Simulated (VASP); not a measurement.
Calculation: LDA (Ceperley-Alder, Perdew-Zunger), VASP's LDA PAW potentials (set 64) (plane waves; VASP).

VASP input:

File KPOINTS:
```
Automatic mesh
0
Gamma
14 14 14
0 0 0
```

File POSCAR:
```
VN
1.0
  0.0000000000   2.0240090957   2.0240090957
  2.0240090957   0.0000000000   2.0240090957
  2.0240090957   2.0240090957   0.0000000000
V N
1 1
Cartesian
  0.0000000000   0.0000000000   0.0000000000
  2.0240090957   2.0240090957   2.0240090957
```

### INCAR
```
! general
SYSTEM   =  VN
PREC     =  Accurate
ENCUT    =  520
LREAL    =  F
LASPH    =  T

! electronic loop
EDIFF    =  1E-6
NELM     =  100
ALGO     =  Normal
LMAXMIX  =  4

! smearing
ISMEAR   =  1
SIGMA    =  0.1

! ions
IBRION   =  2
NSW      =  60
ISIF     =  3
EDIFFG   =  -0.01

! output
LWAVE    =  F
LCHARG   =  F
```

POTCAR, in this order: V_sv N (LDA.64 set). Program: vasp_std.

The resulting files:

### OSZICAR
```
       N       E                     dE             d eps       ncg     rms          rms(c)
DAV:   1     0.148328494582E+03    0.14833E+03   -0.10172E+04  2712   0.158E+03
DAV:   2    -0.193716222830E+02   -0.16770E+03   -0.16199E+03  2899   0.426E+02
DAV:   3    -0.266852968485E+02   -0.73137E+01   -0.72333E+01  2955   0.919E+01
DAV:   4    -0.267775491313E+02   -0.92252E-01   -0.92222E-01  3095   0.954E+00
DAV:   5    -0.267785225407E+02   -0.97341E-03   -0.97340E-03  2945   0.934E-01    0.335E+01
DAV:   6    -0.226346912710E+02    0.41438E+01   -0.31399E+01  3363   0.746E+01    0.965E+00
DAV:   7    -0.216747616959E+02    0.95993E+00   -0.75991E+00  3219   0.365E+01    0.110E+01
DAV:   8    -0.215642597601E+02    0.11050E+00   -0.92277E-01  2940   0.146E+01    0.208E+00
DAV:   9    -0.215202190022E+02    0.44041E-01   -0.11609E-01  3297   0.529E+00    0.319E-01
DAV:  10    -0.215198639499E+02    0.35505E-03   -0.60882E-03  2854   0.942E-01    0.273E-01
DAV:  11    -0.215196708942E+02    0.19306E-03   -0.51109E-04  2799   0.329E-01    0.419E-02
DAV:  12    -0.215196751998E+02   -0.43057E-05   -0.31485E-05  2779   0.607E-02    0.498E-02
DAV:  13    -0.215196709766E+02    0.42233E-05   -0.14934E-05  2769   0.489E-02    0.292E-03
DAV:  14    -0.215196709692E+02    0.73246E-08   -0.18929E-07  1357   0.513E-03
   1 F= -.21519671E+02 E0= -.21519664E+02  d E =-.215197E+02
       N       E                     dE             d eps       ncg     rms          rms(c)
DAV:   1    -0.215202408395E+02   -0.56986E-03   -0.13374E-02  2709   0.189E+00    0.318E-01
DAV:   2    -0.215198291806E+02    0.41166E-03   -0.27844E-03  2714   0.860E-01    0.961E-02
DAV:   3    -0.215196750887E+02    0.15409E-03   -0.50731E-04  3247   0.283E-01    0.458E-02
DAV:   4    -0.215196572668E+02    0.17822E-04   -0.78311E-05  2859   0.125E-01    0.183E-02
DAV:   5    -0.215196563198E+02    0.94697E-06   -0.49217E-06  2699   0.275E-02
   2 F= -.21519656E+02 E0= -.21519650E+02  d E =0.146494E-04
       N       E                     dE             d eps       ncg     rms          rms(c)
DAV:   1    -0.215199428855E+02   -0.28562E-03   -0.61169E-03  2709   0.127E+00    0.213E-01
DAV:   2    -0.215197576759E+02    0.18521E-03   -0.12754E-03  2714   0.582E-01    0.655E-02
DAV:   3    -0.215196859906E+02    0.71685E-04   -0.23274E-04  3242   0.192E-01    0.306E-02
DAV:   4    -0.215196779319E+02    0.80586E-05   -0.35442E-05  2859   0.832E-02    0.123E-02
DAV:   5    -0.215196775043E+02    0.42763E-06   -0.22967E-06  2519   0.185E-02
   3 F= -.21519678E+02 E0= -.21519671E+02  d E =-.653509E-05
```

File OUTCAR:
```
------------------------ aborting loop because EDIFF is reached ----------------------------------------
  FORCE on cell =-STRESS in cart. coord.  units (eV):
  Direction    XX          YY          ZZ          XY          YZ          ZX
  --------------------------------------------------------------------------------------
  Total        0.0014078      0.0014078      0.0014078     -0.0000000      0.0000000      0.0000000
  in kB        0.1360902      0.1360902      0.1360902     -0.0000000      0.0000000      0.0000000
  external PRESSURE =       0.1360902 kB  Pullay stress =       0.0000000 kB
  volume of cell :       16.57
      direct lattice vectors                 reciprocal lattice vectors
    -0.000000000  2.023645965  2.023645965    -0.247078792  0.247078792  0.247078792
     2.023645965 -0.000000000  2.023645965     0.247078792 -0.247078792  0.247078792
     2.023645965  2.023645965 -0.000000000     0.247078792  0.247078792 -0.247078792
  FREE ENERGIE OF THE ION-ELECTRON SYSTEM (eV)
  ---------------------------------------------------
  free  energy   TOTEN  =       -21.5196775043 eV

  energy  without entropy=      -21.5196591896  energy(sigma->0) =      -21.51967140

 reached required accuracy - stopping structural energy minimisation
```
(Selected blocks of OUTCAR.)

### CONTCAR
```
VN
   1.00000000000000
    -0.0000000000000000    2.0236459650988858    2.0236459650988858
     2.0236459650988858   -0.0000000000000000    2.0236459650988858
     2.0236459650988858    2.0236459650988858   -0.0000000000000000
  V               N
     1     1
Direct
     0.0000000000000000    0.0000000000000000    0.0000000000000000
     0.5000000000000000    0.5000000000000000    0.5000000000000000
```

The compound is VN in the rock salt structure, which distorts at low temperature. This run relaxes it. Symmetry was kept, so distortions that lower it aren't found. The start is the result of an earlier pass. The run is not spin-polarised, so no magnetic state was tried. VASP warned that the highest band is occupied, so more bands are needed.
